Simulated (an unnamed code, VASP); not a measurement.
# EuMo: VASP beside the unnamed code

```
Eu Mo
1.0
     3.53145    0.00000    0.00000
     0.00000    3.53145    0.00000
     0.00000    0.00000    3.53145
Eu Mo
1 1
Direct
  0.50000 0.50000 0.50000
  0.00000 0.00000 0.00000
```

The cell was built by a generator and needn't be a form met in nature.

Alike in both runs: task relaxation of cell and atoms; functional RPBE; k mesh 6 × 6 × 6; occupations fermi-dirac, width 0.05 eV; collinear spin, ferromagnetic start.

```csv
,VASP,unnamed code
version,VASP 6.6.1,unnamed code
potentials or method,"VASP PAW PBE potentials, release 64 (Eu, Mo_sv)",unnamed-code PAW
plane-wave cutoff (eV),600,420
valence electrons in the cell,31,31
```

```csv
,VASP,unnamed code,unnamed code less VASP
"gap on the k mesh at the Fermi level, each at its own relaxed structure (eV)",none,none,-
net moment per atom (μB),1.97,1.96,-0.002
size of the moment on the site where the two differ most (μB),6.30,6.46,+0.157
relaxed volume (Å³/atom),24.87,24.91,+0.040
relaxed cell length with the largest relative difference (Å),3.677,3.679,+0.0019
energy change over the relaxation (meV/atom),-46,-44,+1.7
```

Site moments also hang on the region over which each program counts them. A gap of «none» marks a metal or a gap that the smearing closes.

Caveats: spin-orbit coupling is left out, which moves the levels of the heavy elements; without U or exact exchange the f levels are misplaced, which can close gaps and shift moments and volumes; the PAW data sets were made with another functional, which shifts forces and pressure a little (VASP); the plane-wave basis is chosen anew once the cell has moved, so the energies of steps on either side of that aren't comparable (unnamed code); the PAW data sets come from PBE, with cores solved anew for the run's functional, which leaves a small shift of forces and pressure (unnamed code); the starting moments weren't kept (unnamed code). The state reached can hang on the start; a lower one may exist.

Time and hardware:

- unnamed code: 18 s of wall time on 2 threads of an Arm Neoverse V1, started by `dft run input.yaml --threads 2 --pin off --max-ram 5632MiB --backend cpu --events-out ev --progress --plain --runs-dir out`.

Each run was timed once on a host shared with other jobs, which can slow it. The unnamed code's time covers its whole relaxation, of 6 steps. The unnamed code was a development build. These times show the scale of the cost.
